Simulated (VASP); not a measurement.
Method: PBE GGA, VASP's PBE PAW potentials (set 64) (plane waves; VASP).

The input files of a VASP run:

File KPOINTS:
```
k-points along high-symmetry lines
10
Line-mode
Reciprocal
  0.000000   0.000000   0.000000 ! GAMMA
  0.000000   0.000000   0.500000 ! X

  0.000000   0.000000   0.500000 ! X
  0.250000   0.250000   0.250000 ! P

  0.250000   0.250000   0.250000 ! P
  0.000000   0.500000  -0.000000 ! N

  0.000000   0.500000  -0.000000 ! N
  0.000000   0.000000   0.000000 ! GAMMA

  0.000000   0.000000   0.000000 ! GAMMA
  0.500000   0.500000  -0.500000 ! M

  0.500000   0.500000  -0.500000 ! M
  0.291803   0.708197  -0.291803 ! S

 -0.291803   0.291803   0.291803 ! S_0
  0.000000   0.000000   0.000000 ! GAMMA

  0.000000   0.000000   0.500000 ! X
 -0.083607   0.083607   0.500000 ! R

  0.500000   0.500000  -0.083607 ! G
  0.500000   0.500000  -0.500000 ! M
```

### INCAR
```
ENCUT = 400   ! plane-wave cut-off (eV)
LWAVE = .FALSE.
LMAXMIX = 4   ! l cut-off of mixed one-centre charges
ISMEAR = 0   ! Gaussian
SYSTEM = MoSi2
LCHARG = .FALSE.
ICHARG = 11
LREAL = .FALSE.
PREC = Accurate
SIGMA = 0.05
NELM = 100
LASPH = .TRUE.   ! aspherical one-centre terms
ALGO = Normal   ! blocked Davidson
LORBIT = 11   ! lm-projected
GGA = PE
EDIFF = 1E-7
```

### POSCAR
```
MoSi2
1
   -1.6081683245     1.6081683245     3.9339107383
    1.6081683245    -1.6081683245     3.9339107383
    1.6081683245     1.6081683245    -3.9339107383
Si Mo
2 1
Direct
  0.6649019934   0.6649019934   0.0000000000
  0.3350980066   0.3350980066   0.0000000000
  0.0000000000   0.0000000000   0.0000000000
```

POTCAR, in this order: Si Mo_sv (PBE.64 set). Program: vasp_std. Read from the step before: CHGCAR.

The resulting files:

File OUTCAR:
```
 ion  position               nearest neighbor table
   1  0.665  0.665  0.000-   2 2.59   3 2.62   3 2.62   3 2.62   3 2.62   3 2.64   2 2.64   2 2.64
                             2 2.64   2 2.64
   2  0.335  0.335  0.000-   1 2.59   3 2.62   3 2.62   3 2.62   3 2.62   3 2.64   1 2.64   1 2.64
                             1 2.64   1 2.64
   3  0.000  0.000  0.000-   1 2.62   2 2.62   1 2.62   2 2.62   1 2.62   2 2.62   2 2.62   1 2.62
                             1 2.64   2 2.64
  LATTYP: Found a body centered tetragonal cell.
 ALAT       =     3.2163366490
 C/A-ratio  =     2.4462058345
 Subroutine PRICEL returns:
 Original cell was already a primitive cell.
 Subroutine GETGRP returns: Found 16 space group operations
The static configuration has the point symmetry D_4h.
The dynamic configuration has the point symmetry D_4h.
 Subroutine INISYM returns: Found 16 space group operations
   k-points           NKPTS =     90   k-points in BZ     NKDIM =     90   number of bands    NBANDS=     15
   number of dos      NEDOS =    301   number of ions     NIONS =      3
   total plane-waves  NPLWV =  27000
   dimension x,y,z NGX =    30 NGY =   30 NGZ =   30
   dimension x,y,z NGXF=    60 NGYF=   60 NGZF=   60
   ions per type =               2   1
   PREC   = accura    normal or accurate (medium, high low for compatibility)
   ISTART =      0    job   : 0-new  1-cont  2-samecut
   ICHARG =     11    charge: 1-file 2-atom 10-const
   ISPIN  =      1    spin polarized calculation?
   LNONCOLLINEAR =      F non collinear calculations
   LSORBIT =      F    spin-orbit coupling
   INIWAV =      1    electr: 0-lowe 1-rand  2-diag
   ENCUT  =  400.0 eV  29.40 Ry    5.42 a.u.   7.41  7.41  7.41*2*pi/ulx,y,z
   NELM   =    100;   NELMIN=  2; NELMDL= -5     # of ELM steps
   EDIFF  = 0.1E-06   stopping-criterion for ELM
   LREAL  =      F    real-space projection
   NLSPLINE    = F    spline interpolate recip. space projectors
   LMAXMIX     =    4 max onsite mixed and CHGCAR
   VOSKOWN=      0    Vosko Wilk Nusair interpolation
   EDIFFG = 0.1E-05   stopping-criterion for IOM
   NSW    =      0    number of steps for IOM
   NBLOCK =      1;   KBLOCK =      1    inner block; outer block
   IBRION =     -1    ionic relax: 0-MD 1-quasi-New 2-CG
...
```

OSZICAR:
```
       N       E                     dE             d eps       ncg     rms          rms(c)
DAV:   1     0.988013351072E+02    0.98801E+02   -0.10106E+04  2780   0.115E+03
DAV:   2    -0.201133010235E+02   -0.11891E+03   -0.11721E+03  3351   0.297E+02
DAV:   3    -0.222973518257E+02   -0.21841E+01   -0.21421E+01  3659   0.369E+01
DAV:   4    -0.223085348833E+02   -0.11183E-01   -0.11181E-01  3036   0.300E+00
DAV:   5    -0.223086437762E+02   -0.10889E-03   -0.10887E-03  3646   0.260E-01
DAV:   6    -0.223086457587E+02   -0.19826E-05   -0.19822E-05  3141   0.312E-02
DAV:   7    -0.223086458146E+02   -0.55878E-07   -0.54800E-07  3701   0.405E-03
   1 F= -.22308646E+02 E0= -.22308363E+02  d E =-.565585E-03
```

**OUTCAR**
```
 val. band max:       12.2077097242   @ k =  -0.0324   0.0324   0.0324

 cond. band min:      12.2673708810   @ k =   0.0000   0.0556   0.0000



 k-point     1 :       0.0000    0.0000    0.0000
  band No.  band energies     occupation
      1     -48.6396      2.00000
      2     -22.7866      2.00000
      3     -22.7172      2.00000
      4     -22.7172      2.00000
      5      -1.2425      2.00000
      6       5.7751      2.00000
      7       8.6728      2.00000
      8       9.0963      2.00000
      9       9.4979      2.00000
     10       9.4979      2.00000
     11      12.4462      0.00000
     12      15.1602      0.00000
     13      15.3277      0.00000
     14      15.5585      0.00000
     15      15.5585      0.00000

 k-point     2 :       0.0000    0.0000    0.0556
  band No.  band energies     occupation
      1     -48.6385      2.00000
      2     -22.7851      2.00000
      3     -22.7245      2.00000
      4     -22.7234      2.00000
      5      -1.1477      2.00000
      6       5.8597      2.00000
      7       8.3002      2.00000
      8       9.1211      2.00000
      9       9.2548      2.00000
     10       9.9068      2.00000
     11      12.0806      1.99998
     12      14.8385      0.00000
     13      15.4215      0.00000
     14      15.5016      0.00000
     15      15.6051      0.00000

 k-point     3 :       0.0000    0.0000    0.1111
  band No.  band energies     occupation
      1     -48.6356      2.00000
      2     -22.7807      2.00000
      3     -22.7444      2.00000
      4     -22.7409      2.00000
      5      -0.8676      2.00000
      6       6.0961      2.00000
      7       7.7741      2.00000
      8       8.6654      2.00000
      9       9.1995      2.00000
     10      10.4760      2.00000
     11      11.2078      2.00000
     12      14.3766      0.00000
     13      15.3520      0.00000
     14      15.7153      0.00000
     15      15.7485      0.00000

...
```

The density is held fixed in this step, so its total energy and stress have no physical meaning.

The compound is MoSi2 in the MoSi2 type structure. It was relaxed first. It comes out as a metal: band 11 is empty at Γ but filled at the next k-points. The printed "val. band max" and "cond. band min" are only the highest filled and lowest empty levels among the sampled k-points, and the space between them is no band gap.
